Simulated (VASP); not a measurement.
# LiFeAs: structure and properties in VASP

Wanted: the relaxed cell of LiFeAs and its properties. The steps: magnetic start: ferromagnetic, magnetic start: antiferromagnetic within the cell, magnetic start: antiferromagnetic, q = (0, 0, 1/2), magnetic start: antiferromagnetic, q = (1/2, 1/2, 1/2), magnetic start: antiferromagnetic, q = (1/2, 1/2, 0), the orders side by side, relaxing cell and atoms (r2SCAN + rVV10), second relaxation, single point with fields (r2SCAN + rVV10), bands along the symmetry lines (r2SCAN + rVV10) and total and projected DOS (r2SCAN + rVV10). The start is a cell from a database of measured crystal structures.

Calculated with VASP 6.6.1; r2SCAN with rVV10, spin-polarised from a ferromagnetic start; plane waves and PAW (Li_sv, Fe, As), in the first sound run; inputs show where later runs differ.

The database entry behind the starting cell measured cold, at 100 K, so it need not match the best structure at ambient conditions.

## (1) Starting point

It takes space group P4/nmm (No. 129, tetragonal). Conventional cell: a = 3.768 Å, b = 3.768 Å, c = 6.315 Å, α = 90.00°, β = 90.00°, γ = 90.00°. Li has 5 As at 2.64 to 2.75 Å and 4 Fe at 2.88 Å nearest. Nearest to Fe lie 4 As at 2.40 Å and 4 Fe at 2.66 Å and 4 Li at 2.88 Å. Nearest to As lie 4 Fe at 2.40 Å and 5 Li at 2.64 to 2.75 Å. Farther neighbours are not listed.

As a file:

```cif
data_structure
_symmetry_space_group_name_H-M 'P4/nmm:1'
_symmetry_Int_Tables_number 129
_cell_length_a 3.7678
_cell_length_b 3.7678
_cell_length_c 6.3151
_cell_angle_alpha 90.000
_cell_angle_beta 90.000
_cell_angle_gamma 90.000
_cell_volume 89.65
loop_
_atom_site_label
_atom_site_type_symbol
_atom_site_symmetry_multiplicity
_atom_site_Wyckoff_symbol
_atom_site_fract_x
_atom_site_fract_y
_atom_site_fract_z
_atom_site_occupancy
Li1 Li 2 c 0.50000 0.00000 0.65500 1
Fe1 Fe 2 a 0.00000 0.00000 0.00000 1
As1 As 2 c 0.50000 0.00000 0.23626 1
```

## (2) Magnetic start: ferromagnetic

The properties of a magnet depend on its order, so a few collinear patterns are compared first on the cell as listed, beginning with all moments parallel. r2SCAN adds the kinetic-energy density, costs more than a GGA and is run with LASPH. LUSE_VDW switches on a nonlocal correlation term for dispersion.

INCAR

```
SYSTEM = LiFeAs
PREC = Accurate
ENCUT = 650
EDIFF = 1E-06
NELM = 100
ISMEAR = 1
SIGMA = 0.2
LREAL = .FALSE.
ALGO = Normal
METAGGA = R2SCAN
LUSE_VDW = .TRUE.
IVDW_NL = 2
BPARAM = 11.95
CPARAM = 0.0093
LASPH = .TRUE.
NBANDS = 29
ISPIN = 2
MAGMOM = 0 0 3 3 0 0
LMAXMIX = 4
LORBIT = 11
LWAVE = .FALSE.
LCHARG = .FALSE.
KPAR = 8
ISIF = 2
```

POSCAR

```
LiFeAs
1.0
    3.7678000000      0.0000000000      0.0000000000
    0.0000000000      3.7678000000      0.0000000000
    0.0000000000      0.0000000000      6.3151000000
Li Fe As
2 2 2
Direct
    0.5000000000      0.0000000000      0.6550000000
    0.0000000000      0.5000000000      0.3450000000
    0.0000000000      0.0000000000      0.0000000000
    0.5000000000      0.5000000000      0.0000000000
    0.5000000000      0.0000000000      0.2362600000
    0.0000000000      0.5000000000      0.7637400000
```

KPOINTS

```
Automatic mesh
0
Gamma
6 6 4
0 0 0
```

PAW data sets: Li_sv, Fe and As (PBE family, release 64).

On the command line:

```bash
$ mpirun -np 8 vasp_std
```

What it wrote:

```text
[banner, memory and clock lines left out]
running    8 mpi-ranks, on    1 nodes
 distrk:  each k-point on    1 cores,    8 groups
 distr:  one band on    1 cores,    1 groups

 POSCAR found type information on POSCAR LiFeAs
 POSCAR found :  3 types and       6 ions
|                                                                             |
|           W    W    AA    RRRRR   N    N  II  N    N   GGGG   !!!           |
|           W    W   A  A   R    R  NN   N  II  NN   N  G    G  !!!           |
|           W    W  A    A  R    R  N N  N  II  N N  N  G       !!!           |
|           W WW W  AAAAAA  RRRRR   N  N N  II  N  N N  G  GGG   !            |
|           WW  WW  A    A  R   R   N   NN  II  N   NN  G    G                |
|           W    W  A    A  R    R  N    N  II  N    N   GGGG   !!!           |
|                                                                             |
|     For optimal performance we recommend to set                             |
|       NCORE = 2 up to number-of-cores-per-socket                            |
|     NCORE specifies how many cores store one orbital (NPAR=cpu/NCORE).      |
|     This setting can greatly improve the performance of VASP for DFT.       |
|     The default, NCORE=1 might be grossly inefficient on modern             |
|     multi-core architectures or massively parallel machines. Do your        |
|     Unfortunately you need to use the default for GW and RPA                |
|     calculations (for HF NCORE is supported but not extensively tested      |
|     yet).                                                                   |
|                                                                             |

|                                                                             |
|               ----> ADVICE to this user running VASP <----                  |
|                                                                             |
|     You have switched on vdW-DFT.                                           |
|     This routine was written and supplied by Jiri Klimes. We recommend      |
|     that you carefully read and cite the following publications:            |
|       J. Klimes, D.R. Bowler, A. Michelides                                 |
|          J. Phys.: Cond Matt. 22 022201 (2010)                              |
|       J. Klimes, D.R. Bowler, A. Michelides                                 |
|          Phys. Rev. B. 83, 195131 (2011)                                    |
|     and references therein.                                                 |
|                                                                             |

|                                                                             |
|               ----> ADVICE to this user running VASP <----                  |
|                                                                             |
|     You enforced a specific xc type in the INCAR file but a different       |
|     [... a line on the potential file left out ...]
|     I HOPE YOU KNOW WHAT YOU ARE DOING!                                     |
|                                                                             |

 LDA part: xc-table for (None), standard interpolation
 POSCAR, INCAR and KPOINTS ok, starting setup
 FFT: planning ... GRIDC
 FFT: planning ... GRID_SOFT
 FFT: planning ... GRID
 WAVECAR not read
 entering main loop
       N       E                     dE             d eps       ncg     rms          rms(c)
Total rVV10 correction in eV:      0.8169710    39.7857030
Total rVV10 correction in eV:      0.8169710    39.7857030
Total rVV10 correction in eV:      0.8169710    39.7857030
Total rVV10 correction in eV:      0.8169710    39.7857030
Total rVV10 correction in eV:      0.8169710    39.7857030
Total rVV10 correction in eV:      0.8169710    39.7857030
Total rVV10 correction in eV:      0.8169710    39.7857030
Total rVV10 correction in eV:      0.8169710    39.7857030
DAV:   1     0.215206872131E+03    0.21521E+03   -0.15745E+04  3480   0.141E+03
DAV:   2    -0.455656253483E+02   -0.26077E+03   -0.24398E+03  3495   0.330E+02
DAV:   3    -0.705875682575E+02   -0.25022E+02   -0.24311E+02  5256   0.978E+01
DAV:   4    -0.722935396428E+02   -0.17060E+01   -0.16459E+01  5976   0.223E+01
DAV:   5    -0.724197721254E+02   -0.12623E+00   -0.12618E+00  4770   0.445E+00    0.210E+01
Total rVV10 correction in eV:      0.7766743    39.7857044
Total rVV10 correction in eV:      0.7766743    39.7857044
Total rVV10 correction in eV:      0.7766743    39.7857044
Total rVV10 correction in eV:      0.7766743    39.7857044
Total rVV10 correction in eV:      0.7766743    39.7857044
Total rVV10 correction in eV:      0.7766743    39.7857044
Total rVV10 correction in eV:      0.7766743    39.7857044
Total rVV10 correction in eV:      0.7766743    39.7857044
DAV:   6    -0.775691402793E+02   -0.51494E+01   -0.77418E+01  4737   0.115E+02    0.450E+01
Total rVV10 correction in eV:      0.7991725    39.7857055
Total rVV10 correction in eV:      0.7991725    39.7857055
Total rVV10 correction in eV:      0.7991725    39.7857055
Total rVV10 correction in eV:      0.7991725    39.7857055
Total rVV10 correction in eV:      0.7991725    39.7857055
Total rVV10 correction in eV:      0.7991725    39.7857055
Total rVV10 correction in eV:      0.7991725    39.7857055
Total rVV10 correction in eV:      0.7991725    39.7857055
DAV:   7    -0.636669517584E+02    0.13902E+02   -0.31575E+01  4308   0.836E+01    0.648E+00
Total rVV10 correction in eV:      0.7994576    39.7857047
Total rVV10 correction in eV:      0.7994576    39.7857047
Total rVV10 correction in eV:      0.7994576    39.7857047
Total rVV10 correction in eV:      0.7994576    39.7857047
Total rVV10 correction in eV:      0.7994576    39.7857047
Total rVV10 correction in eV:      0.7994576    39.7857047
Total rVV10 correction in eV:      0.7994576    39.7857047
Total rVV10 correction in eV:      0.7994576    39.7857047
DAV:   8    -0.647334618823E+02   -0.10665E+01   -0.29674E+00  4547   0.104E+01    0.332E+00
Total rVV10 correction in eV:      0.8016428    39.7857047
Total rVV10 correction in eV:      0.8016428    39.7857047
Total rVV10 correction in eV:      0.8016428    39.7857047
Total rVV10 correction in eV:      0.8016428    39.7857047
Total rVV10 correction in eV:      0.8016428    39.7857047
Total rVV10 correction in eV:      0.8016428    39.7857047
Total rVV10 correction in eV:      0.8016428    39.7857047
Total rVV10 correction in eV:      0.8016428    39.7857047
DAV:   9    -0.647497110112E+02   -0.16249E-01   -0.28547E-01  4976   0.481E+00    0.193E+00
Total rVV10 correction in eV:      0.8031788    39.7857047
Total rVV10 correction in eV:      0.8031788    39.7857047
Total rVV10 correction in eV:      0.8031788    39.7857047
Total rVV10 correction in eV:      0.8031788    39.7857047
Total rVV10 correction in eV:      0.8031788    39.7857047
Total rVV10 correction in eV:      0.8031788    39.7857047
Total rVV10 correction in eV:      0.8031788    39.7857047
Total rVV10 correction in eV:      0.8031788    39.7857047
DAV:  10    -0.647413813411E+02    0.83297E-02   -0.55111E-02  5450   0.253E+00    0.695E-01
Total rVV10 correction in eV:      0.8035265    39.7857047
Total rVV10 correction in eV:      0.8035265    39.7857047
Total rVV10 correction in eV:      0.8035265    39.7857047
Total rVV10 correction in eV:      0.8035265    39.7857047
Total rVV10 correction in eV:      0.8035265    39.7857047
Total rVV10 correction in eV:      0.8035265    39.7857047
Total rVV10 correction in eV:      0.8035265    39.7857047
Total rVV10 correction in eV:      0.8035265    39.7857047
DAV:  11    -0.647519953684E+02   -0.10614E-01   -0.14624E-02  4467   0.836E-01    0.330E-01
Total rVV10 correction in eV:      0.8039544    39.7857047
Total rVV10 correction in eV:      0.8039544    39.7857047
Total rVV10 correction in eV:      0.8039544    39.7857047
Total rVV10 correction in eV:      0.8039544    39.7857047
Total rVV10 correction in eV:      0.8039544    39.7857047
Total rVV10 correction in eV:      0.8039544    39.7857047
Total rVV10 correction in eV:      0.8039544    39.7857047
Total rVV10 correction in eV:      0.8039544    39.7857047
DAV:  12    -0.647533769155E+02   -0.13815E-02   -0.35833E-03  4819   0.552E-01    0.157E-01
Total rVV10 correction in eV:      0.8040166    39.7857047
Total rVV10 correction in eV:      0.8040166    39.7857047
Total rVV10 correction in eV:      0.8040166    39.7857047
Total rVV10 correction in eV:      0.8040166    39.7857047
Total rVV10 correction in eV:      0.8040166    39.7857047
Total rVV10 correction in eV:      0.8040166    39.7857047
Total rVV10 correction in eV:      0.8040166    39.7857047
Total rVV10 correction in eV:      0.8040166    39.7857047
DAV:  13    -0.647534707917E+02   -0.93876E-04   -0.54052E-04  4621   0.215E-01    0.747E-02
Total rVV10 correction in eV:      0.8041122    39.7857047
Total rVV10 correction in eV:      0.8041122    39.7857047
Total rVV10 correction in eV:      0.8041122    39.7857047
Total rVV10 correction in eV:      0.8041122    39.7857047
Total rVV10 correction in eV:      0.8041122    39.7857047
Total rVV10 correction in eV:      0.8041122    39.7857047
Total rVV10 correction in eV:      0.8041122    39.7857047
Total rVV10 correction in eV:      0.8041122    39.7857047
DAV:  14    -0.647535519515E+02   -0.81160E-04   -0.10603E-04  5012   0.867E-02    0.406E-02
Total rVV10 correction in eV:      0.8041874    39.7857047
Total rVV10 correction in eV:      0.8041874    39.7857047
Total rVV10 correction in eV:      0.8041874    39.7857047
Total rVV10 correction in eV:      0.8041874    39.7857047
Total rVV10 correction in eV:      0.8041874    39.7857047
Total rVV10 correction in eV:      0.8041874    39.7857047
Total rVV10 correction in eV:      0.8041874    39.7857047
Total rVV10 correction in eV:      0.8041874    39.7857047
DAV:  15    -0.647535770889E+02   -0.25137E-04   -0.48363E-05  5053   0.627E-02    0.194E-02
Total rVV10 correction in eV:      0.8042364    39.7857047
Total rVV10 correction in eV:      0.8042364    39.7857047
Total rVV10 correction in eV:      0.8042364    39.7857047
Total rVV10 correction in eV:      0.8042364    39.7857047
Total rVV10 correction in eV:      0.8042364    39.7857047
Total rVV10 correction in eV:      0.8042364    39.7857047
Total rVV10 correction in eV:      0.8042364    39.7857047
Total rVV10 correction in eV:      0.8042364    39.7857047
DAV:  16    -0.647535847881E+02   -0.76992E-05   -0.15237E-05  4909   0.303E-02    0.900E-03
Total rVV10 correction in eV:      0.8042405    39.7857047
Total rVV10 correction in eV:      0.8042405    39.7857047
Total rVV10 correction in eV:      0.8042405    39.7857047
Total rVV10 correction in eV:      0.8042405    39.7857047
Total rVV10 correction in eV:      0.8042405    39.7857047
Total rVV10 correction in eV:      0.8042405    39.7857047
Total rVV10 correction in eV:      0.8042405    39.7857047
Total rVV10 correction in eV:      0.8042405    39.7857047
DAV:  17    -0.647535879044E+02   -0.31163E-05   -0.27571E-06  2967   0.153E-02    0.344E-03
Total rVV10 correction in eV:      0.8042424    39.7857047
Total rVV10 correction in eV:      0.8042424    39.7857047
Total rVV10 correction in eV:      0.8042424    39.7857047
Total rVV10 correction in eV:      0.8042424    39.7857047
Total rVV10 correction in eV:      0.8042424    39.7857047
Total rVV10 correction in eV:      0.8042424    39.7857047
Total rVV10 correction in eV:      0.8042424    39.7857047
Total rVV10 correction in eV:      0.8042424    39.7857047
DAV:  18    -0.647535889274E+02   -0.10230E-05   -0.14443E-06  2676   0.101E-02    0.184E-03
Total rVV10 correction in eV:      0.8042429    39.7857047
Total rVV10 correction in eV:      0.8042429    39.7857047
Total rVV10 correction in eV:      0.8042429    39.7857047
Total rVV10 correction in eV:      0.8042429    39.7857047
Total rVV10 correction in eV:      0.8042429    39.7857047
Total rVV10 correction in eV:      0.8042429    39.7857047
Total rVV10 correction in eV:      0.8042429    39.7857047
Total rVV10 correction in eV:      0.8042429    39.7857047
DAV:  19    -0.647535895429E+02   -0.61557E-06   -0.72828E-07  2293   0.627E-03
Total rVV10 correction in eV:      0.8042439    39.7857047
Total rVV10 correction in eV:      0.8042439    39.7857047
Total rVV10 correction in eV:      0.8042439    39.7857047
Total rVV10 correction in eV:      0.8042439    39.7857047
Total rVV10 correction in eV:      0.8042439    39.7857047
Total rVV10 correction in eV:      0.8042439    39.7857047
Total rVV10 correction in eV:      0.8042439    39.7857047
Total rVV10 correction in eV:      0.8042439    39.7857047
Total rVV10 correction in eV:      0.8042429    39.7857047
Total rVV10 correction in eV:      0.8042429    39.7857047
Total rVV10 correction in eV:      0.8042429    39.7857047
Total rVV10 correction in eV:      0.8042429    39.7857047
Total rVV10 correction in eV:      0.8042429    39.7857047
Total rVV10 correction in eV:      0.8042429    39.7857047
Total rVV10 correction in eV:      0.8042429    39.7857047
Total rVV10 correction in eV:      0.8042429    39.7857047
   1 F= -.64753590E+02 E0= -.64755431E+02  d E =0.552576E-02  mag=     5.0649
```

Wall time 2 min (8 MPI ranks of Intel Xeon Platinum 8488C (Sapphire Rapids), shared host); peak memory 4.8 GiB.

Lines that name or quote the potential files are left out of all logs, and their timing lines are given in words.

(Part 1 of 11 ends here.)

[Lines on the potential files, build, host, timing and source positions are cut from VASP's logs without a mark.]

[Logs are printed without paths, hosts, clocks, repeated set-up lines and the standing remarks that a program may print on its own settings, such as how far it seeks lower states.]

[Hosts, paths, dates, database ids (printed as entryN), source tags and the programs' standing remarks are cut or masked in the printed files.]

[A measured line is paired with the nearest computed mode of its activity, which favours agreement.]

[In band tables of VASP the shares of atoms and orbitals are scaled to a sum of 1 inside the atoms' spheres.]
